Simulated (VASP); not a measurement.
# Mg3Be (Pm-3m) in VASP: notebook

Mg3Be is run at these levels: PBEsol; tasks: relaxation of cell and atoms.

Everything below comes from runs of VASP 6.6.1. Logs are shortened: lines on timing, memory, paths and dates and some standing lists are left out, and cuts for length are marked.

## Step 1: The cell of the first run

The structure is cubic, space group Pm-3m (No. 221). Conventional cell: a = 3.490 Å, b = 3.490 Å, c = 3.490 Å, α = 90.00°, β = 90.00°, γ = 90.00°. Be (site symmetry m-3m) has 12 Mg at 2.47 Å within 3.3 Å. Mg (site symmetry 4/mmm) has 4 Be at 2.47 Å and 8 Mg at 2.47 Å within 3.3 Å.

## Step 2: Relaxation of cell and atoms, PBEsol

File INCAR:

```
  PREC = Accurate
  ENCUT = 600
  EDIFF = 1E-6
  ISMEAR = 1
  SIGMA = 0.05
  LREAL = F
  LASPH = T
  NELM = 60
  ALGO = Normal
  ISIF = 3
  LWAVE = F
  LCHARG = F
  GGA = PS
  IBRION = 2
  NSW = 60
  EDIFFG = -0.01
```

File KPOINTS:

```
Automatic mesh
0
Gamma
  7 7 7
```

File POSCAR:

```
Mg3Be
1.0
    3.4900000000      0.0000000000      0.0000000000
    0.0000000000      3.4900000000      0.0000000000
    0.0000000000      0.0000000000      3.4900000000
Be Mg
1 3
Direct
    0.0000000000      0.0000000000      0.0000000000
    0.0000000000      0.5000000000      0.5000000000
    0.5000000000      0.0000000000      0.5000000000
    0.5000000000      0.5000000000      0.0000000000
```

Potentials or basis: VASP PAW PBE potentials, release 64 (Be, Mg).

On the command line:

```bash
> cat potpaw_PBE.64/Be/POTCAR potpaw_PBE.64/Mg/POTCAR > POTCAR
> mpirun -np 1 vasp_std > vasp.out
```

OUTCAR:

```text
PREC = Accurate
   ENCUT = 600
   EDIFF = 1E-6
   ISMEAR = 1
   LREAL = F
   LASPH = T
   NELM = 60
   ISIF = 3
   GGA = PS
   IBRION = 2
   NSW = 60
   EDIFFG = -0.01

 ion  position               nearest neighbor table
   1  0.000  0.000  0.000-   2 2.47   3 2.47   4 2.47   2 2.47   3 2.47   2 2.47   4 2.47   2 2.47
                             3 2.47   4 2.47   3 2.47   4 2.47
   2  0.000  0.500  0.500-   1 2.47   3 2.47   4 2.47   1 2.47   4 2.47   1 2.47   3 2.47   1 2.47
                             3 2.47   4 2.47   4 2.47   3 2.47
   3  0.500  0.000  0.500-   1 2.47   2 2.47   4 2.47   1 2.47   4 2.47   2 2.47   4 2.47   4 2.47
                             1 2.47   2 2.47   1 2.47   2 2.47
   4  0.500  0.500  0.000-   1 2.47   2 2.47   3 2.47   2 2.47   3 2.47   1 2.47   3 2.47   3 2.47
                             1 2.47   2 2.47   2 2.47   1 2.47

  LATTYP: Found a simple cubic cell.
 ALAT       =     3.4900000000

  Lattice vectors:

 A1 = (   3.4900000000,   0.0000000000,   0.0000000000)
 A2 = (   0.0000000000,   3.4900000000,   0.0000000000)
 A3 = (   0.0000000000,   0.0000000000,   3.4900000000)

Analysis of symmetry for initial positions (statically):
=====================================================================
 Subroutine PRICEL returns:
 Original cell was already a primitive cell.

 Routine SETGRP: Setting up the symmetry group for a
 simple cubic supercell.

 Subroutine GETGRP returns: Found 48 space group operations
 (whereof 48 operations were pure point group operations)
 out of a pool of 48 trial point group operations.

The static configuration has the point symmetry O_h .

Analysis of symmetry for dynamics (positions and initial velocities):
=====================================================================
 Subroutine PRICEL returns:
 Original cell was already a primitive cell.

 Routine SETGRP: Setting up the symmetry group for a
 simple cubic supercell.

 Subroutine GETGRP returns: Found 48 space group operations
 (whereof 48 operations were pure point group operations)
 out of a pool of 48 trial point group operations.

The dynamic configuration has the point symmetry O_h .

 Subroutine INISYM returns: Found 48 space group operations
 (whereof 48 operations are pure point group operations),
 and found     1 'primitive' translations

----------------------------------------------------------------------------------------

                                     Primitive cell

  volume of cell :      42.5085

  direct lattice vectors                    reciprocal lattice vectors
     3.490000000  0.000000000  0.000000000     0.286532951  0.000000000  0.000000000
     0.000000000  3.490000000  0.000000000     0.000000000  0.286532951  0.000000000
     0.000000000  0.000000000  3.490000000     0.000000000  0.000000000  0.286532951

  length of vectors
     3.490000000  3.490000000  3.490000000     0.286532951  0.286532951  0.286532951

  position of ions in fractional coordinates (direct lattice)
     0.000000000  0.000000000  0.000000000
     0.000000000  0.500000000  0.500000000
     0.500000000  0.000000000  0.500000000
     0.500000000  0.500000000  0.000000000

  ion indices of the primitive-cell ions
   primitive index   ion index
                 1           1
                 2           2
                 3           3
                 4           4

----------------------------------------------------------------------------------------

 KPOINTS: Automatic mesh

Automatic generation of k-mesh.
 Grid dimensions read from file:
 generate k-points for:    7    7    7

 Generating k-lattice:

  Cartesian coordinates                     Fractional coordinates (reciprocal lattice)
     0.040933279  0.000000000  0.000000000     0.142857143  0.000000000  0.000000000
     0.000000000  0.040933279  0.000000000     0.000000000  0.142857143  0.000000000
     0.000000000  0.000000000  0.040933279     0.000000000  0.000000000  0.142857143

  Length of vectors
     0.040933279  0.040933279  0.040933279

  Shift w.r.t. Gamma in fractional coordinates (k-lattice)
     0.000000000  0.000000000  0.000000000

 Subroutine IBZKPT returns following result:
 ===========================================

 Found     20 irreducible k-points:

 Following reciprocal coordinates:
            Coordinates               Weight
  0.000000  0.000000  0.000000      1.000000
  0.142857  0.000000  0.000000      6.000000
  0.285714  0.000000  0.000000      6.000000
  0.428571  0.000000  0.000000      6.000000
  0.142857  0.142857  0.000000     12.000000
  0.285714  0.142857  0.000000     24.000000
[... 12 lines left out ...]
  0.428571  0.428571  0.285714     24.000000
  0.428571  0.428571  0.428571      8.000000
   k-points           NKPTS =     20   k-points in BZ     NKDIM =     20   number of bands    NBANDS=      8
   number of dos      NEDOS =    301   number of ions     NIONS =      4
   total plane-waves  NPLWV =  21952
   dimension x,y,z NGX =    28 NGY =   28 NGZ =   28
   dimension x,y,z NGXF=    56 NGYF=   56 NGZF=   56
   ions per type =               1   3
   NGX,Y,Z   is equivalent  to a cutoff of  13.34, 13.34, 13.34 a.u.
   NGXF,Y,Z  is equivalent  to a cutoff of  26.68, 26.68, 26.68 a.u.
 SYSTEM =  unknown system
   PREC   = accura    normal or accurate (medium, high low for compatibility)
   ISTART =      0    job   : 0-new  1-cont  2-samecut
   ICHARG =      2    charge: 1-file 2-atom 10-const
   ISPIN  =      1    spin polarized calculation?
   LNONCOLLINEAR =      F non collinear calculations
   LSORBIT =      F    spin-orbit coupling
   LASPH  =      T    aspherical Exc in radial PAW
   ENCUT  =  600.0 eV  44.10 Ry    6.64 a.u.   6.97  6.97  6.97*2*pi/ulx,y,z
   NELM   =     60;   NELMIN=  2; NELMDL= -5     # of ELM steps
   EDIFF  = 0.1E-05   stopping-criterion for ELM
   LREAL  =      F    real-space projection
   EDIFFG = -.1E-01   stopping-criterion for IOM
   NSW    =     60    number of steps for IOM
   IBRION =      2    ionic relax: 0-MD 1-quasi-New 2-CG
   NFREE  =      1    steps in history (QN), initial steepest desc. (CG)
   ISIF   =      3    stress and relaxation
   ISYM   =      2    0-nonsym 1-usesym 2-fastsym
   POTIM  = 0.5000    time-step for ionic-motion
   TEBEG  =    0.0;   TEEND  =   0.0 temperature during run
   PSTRESS=    0.0 pullay stress
   NELECT =       8.0000    total number of electrons
   NUPDOWN=      -1.0000    fix difference up-down
   EMIN   =  10.00;   EMAX   =-10.00  energy-range for DOS
   EFERMI =   0.00;   METHOD = LEGACY
   ISMEAR =     1;   SIGMA  =   0.05  broadening in eV -4-tet -1-fermi 0-gaus
   EFERMI_NEDOS =   21; number of points for ismear=-14 and -15
   IALGO  =     38    algorithm
   IMIX   =      4    mixing-type and parameters
     AMIX     =   0.40;   BMIX     =  1.00
     AMIX_MAG =   1.60;   BMIX_MAG =  1.00
  volume/ion in A,a.u.               =      10.63        71.72
  Fermi-wavevector in a.u.,A,eV,Ry     =   0.938165  1.772875 11.975226  0.880154
  Thomas-Fermi vector in A             =   2.065350
   LORBIT       =      0    0 simple, 1 ext, 2 COOP (PROOUT), +10 PAW based schemes
   GGA     = PS    functional components
   LHFCALC =     F    Hartree Fock is set to
   AEXX    =    0.0000 exact exchange contribution
   IVDW    =     0    specifies the selected vdW correction
   LEPSILON=     F    determine dielectric tensor
   LRPA    =     F    only Hartree local field effects (RPA)
 conjugate gradient relaxation of ions
 non-spin polarized calculation
 Methfessel and Paxton  Order N= 1 SIGMA  =   0.05
  energy-cutoff  :      600.00
  volume of cell :       42.51
 maximum number of plane-waves:      1433
 NGX is ok and might be reduce to    28
   NGX = 13   NGY = 13   NGZ = 13

--------------------------------------- Ionic step        1  -------------------------------------------

 number of electron       8.0000000 magnetization

 Free energy of the ion-electron system (eV)
  ---------------------------------------------------
  ext. energy  EPLUGINS =         0.00000000
  ---------------------------------------------------
  free energy    TOTEN  =        -3.37338460 eV

  energy without entropy =       -3.37228048  energy(sigma->0) =       -3.37301656

 E-fermi :   7.2863     XC(G=0): -10.9417

 val. band max:        7.2857177942   @ k =   0.2857   0.0000   0.0000
 cond. band min:       7.3777261488   @ k =   0.0000   0.0000   0.0000
 fundamental gap:      0.0920083546
 Fermi energy:         7.2863385287

 k-point     1 :       0.0000    0.0000    0.0000
  band No.  band energies     occupation
      1      -3.2366      2.00000
      2       6.6093      2.00000
      3       6.6093      2.00000
      4       6.6093      2.00000
      5       7.3777     -0.02678
      6       9.4544      0.00000
      7       9.4544      0.00000
      8      16.0143      0.00000
[... 314 lines left out ...]
  FREE ENERGIE OF THE ION-ELECTRON SYSTEM (eV)
  ---------------------------------------------------
  free  energy   TOTEN  =        -8.0505776648 eV

  energy  without entropy=       -8.0514031025  energy(sigma->0) =       -8.05085281

[... ionic steps 4 to 17 ...]

--------------------------------------- Ionic step       18  -------------------------------------------

 number of electron       8.0000000 magnetization

------------------------ aborting loop because EDIFF is reached ----------------------------------------

  FORCE on cell =-STRESS in cart. coord.  units (eV):
  Direction    XX          YY          ZZ          XY          YZ          ZX
  --------------------------------------------------------------------------------------
  -------------------------------------------------------------------------------------
  Total        0.1177329      0.1177329      0.1177329     -0.0000000      0.0000000      0.0000000
  in kB        2.5658544      2.5658544      2.5658544     -0.0000000      0.0000000      0.0000000
  external PRESSURE =       2.5658544 kB  Pullay stress =       0.0000000 kB
[... 61 lines left out ...]
  energy  without entropy=       -8.0569902053  energy(sigma->0) =       -8.05691402

--------------------------------------- Ionic step       20  -------------------------------------------

 number of electron       8.0000000 magnetization

 Free energy of the ion-electron system (eV)
  ---------------------------------------------------
  ext. energy  EPLUGINS =         0.00000000
  ---------------------------------------------------
  free energy    TOTEN  =        -8.05700064 eV

  energy without entropy =       -8.05697017  energy(sigma->0) =       -8.05699048

 E-fermi :   3.3761     XC(G=0):  -8.9608

 val. band max:        3.3592469517   @ k =   0.2857   0.0000   0.0000
 cond. band min:       3.3970131495   @ k =   0.4286   0.2857   0.2857
 fundamental gap:      0.0377661978
 Fermi energy:         3.3761403600

 k-point     1 :       0.0000    0.0000    0.0000
  band No.  band energies     occupation
      1      -4.4149      2.00000
      2       2.7779      2.00000
      3       2.7779      2.00000
      4       2.7779      2.00000
      5       3.5128     -0.00077
      6       4.9163      0.00000
      7       4.9163      0.00000
      8       9.5021      0.00000
[... 238 lines left out ...]
  FREE ENERGIE OF THE ION-ELECTRON SYSTEM (eV)
  ---------------------------------------------------
  free  energy   TOTEN  =        -8.0570006383 eV

  energy  without entropy=       -8.0569701712  energy(sigma->0) =       -8.05699048

 reached required accuracy - stopping structural energy minimisation
```

Run time: 37 s. Hardware: 1 thread of Intel Xeon 6975P-C (Granite Rapids), shared host; peak memory 0.16 GiB.

What came out:

* Free energy: -8.0570 eV
* Relaxed volume: 18.49 Å³/atom
* Relaxed cell: a = 4.198 Å, b = 4.198 Å, c = 4.198 Å, α = 90.00°, β = 90.00°, γ = 90.00°
* Space group after relaxing (to 0.1 Å): Pm-3m (No. 221)
* Energy gained by relaxing: 1170.9 meV/atom
* Ionic steps: 20
* Pressure after relaxing: 0.0 GPa
* Band gap on the k mesh: zero (bands 4 and 5 overlap by 2.07 eV)

The path:
```tsv
step	energy change (eV)	largest force (eV/Å)	pressure (GPa)	volume (Å³)
1	0.0000	0.0000	74.38	42.51
2	-4.6073	0.0000	-3.40	80.66
3	-4.6772	0.0000	1.18	72.14
4	-4.6836	0.0000	-0.11	74.10
5	-4.6830	0.0000	0.36	73.35
6	-4.6830	0.0000	0.36	73.36
7	-4.6830	0.0000	0.35	73.37
8	-4.6830	0.0000	0.35	73.37
9	-4.6830	0.0000	0.35	73.37
10	-4.6830	0.0000	0.35	73.37
11	-4.6830	0.0000	0.35	73.37
12	-4.6830	0.0000	0.35	73.37
13	-4.6830	0.0000	0.35	73.37
14	-4.6830	0.0000	0.34	73.38
15	-4.6831	0.0000	0.34	73.39
16	-4.6831	0.0000	0.33	73.41
17	-4.6832	0.0000	0.30	73.44
18	-4.6833	0.0000	0.26	73.52
19	-4.6835	0.0000	0.16	73.66
20	-4.6836	0.0000	-0.02	73.96
```

Final structure:
```cif
data_structure
_symmetry_space_group_name_H-M 'P 1'
_symmetry_Int_Tables_number 1
_cell_length_a 4.1975
_cell_length_b 4.1975
_cell_length_c 4.1975
_cell_angle_alpha 90.000
_cell_angle_beta 90.000
_cell_angle_gamma 90.000
_cell_volume 73.96
loop_
_atom_site_label
_atom_site_type_symbol
_atom_site_fract_x
_atom_site_fract_y
_atom_site_fract_z
_atom_site_occupancy
Be1 Be 0.00000 0.00000 0.00000 1
Mg1 Mg 0.00000 0.50000 0.50000 1
Mg2 Mg 0.50000 0.00000 0.50000 1
Mg3 Mg 0.50000 0.50000 0.00000 1
```

Caveat: the volume moved by over 15 % at a fixed basis, so the end points are rough; the PAW data sets were made with another functional, which shifts forces and pressure a little.

## Step 3: Relaxation of cell and atoms, PBEsol

This run uses another cell than the first one, of 18.47 Å³/atom.

File INCAR:

```
PREC     = Accurate       # precision mode
ENCUT    = 600            # plane-wave cutoff, eV
EDIFF    = 1E-6           # SCF threshold, eV
ISMEAR   = 1              # smearing method
SIGMA    = 0.05           # smearing width, eV
LREAL    = F              # projectors in reciprocal space
LASPH    = T              # aspherical terms in the spheres
NELM     = 100            # most SCF steps
ALGO     = Normal         # electronic algorithm
ISIF     = 3              # what is computed and relaxed
LWAVE    = F              # write WAVECAR
LCHARG   = F              # write CHGCAR
GGA      = PS             # functional
IBRION   = 2              # ionic algorithm
NSW      = 60             # ionic steps
EDIFFG   = -0.01          # ionic threshold
```

File KPOINTS:

```
regular mesh
0
Gamma
  6 6 6
```

File POSCAR:

```
Mg3Be
1.0
    4.1957733865      0.0000000000      0.0000000000
    0.0000000000      4.1957733865      0.0000000000
    0.0000000000      0.0000000000      4.1957733865
Be Mg
1 3
Direct
    0.0000000000      0.0000000000      0.0000000000
    0.0000000000      0.5000000000      0.5000000000
    0.5000000000      0.0000000000      0.5000000000
    0.5000000000      0.5000000000      0.0000000000
```

Potentials or basis: VASP PAW PBE potentials, release 64 (Be, Mg).

On the command line:

```bash
> cat potpaw_PBE.64/Be/POTCAR potpaw_PBE.64/Mg/POTCAR > POTCAR
> mpirun -np 1 vasp_std > vasp.out
```

Wall time 8 s (1 thread of Intel Xeon 6975P-C (Granite Rapids), shared host); peak memory 0.2 GiB.

The run converged. Its results:

```
Free energy             : -8.0141 eV
Pressure after relaxing : 0.0 GPa
```

Final structure:
```
CELL_PARAMETERS angstrom
4.19577 0.00000 0.00000
0.00000 4.19577 0.00000
0.00000 0.00000 4.19577
ATOMIC_POSITIONS crystal
Be 0.00000 0.00000 0.00000
Mg 0.00000 0.50000 0.50000
Mg 0.50000 0.00000 0.50000
Mg 0.50000 0.50000 0.00000
```

Levels at points of the mesh, in eV from the Fermi level:
| k point | band 1 | band 2 | band 3 | band 4 | band 5 | band 6 | band 7 | band 8 |
| --- | --- | --- | --- | --- | --- | --- | --- | --- |
| (0.00, 0.00, 0.00) | -7.57 | -0.38 | -0.38 | -0.38 | 0.37 | 1.76 | 1.76 | 6.35 |
| (0.50, 0.00, 0.00) | -5.54 | -5.53 | 1.01 | 1.01 | 1.67 | 2.12 | 2.12 | 2.95 |
| (0.50, 0.50, 0.00) | -3.72 | -3.53 | -3.53 | -3.43 | 2.11 | 3.74 | 4.27 | 4.27 |
| (0.50, 0.50, 0.50) | -2.02 | -2.02 | -2.02 | -1.92 | -1.92 | -0.74 | -0.74 | -0.74 |

Caveat: the relaxation stopped at its first step, so nothing moved; the highest band is partly filled, so the run has too few bands; the PAW data sets were made with another functional, which shifts forces and pressure a little.
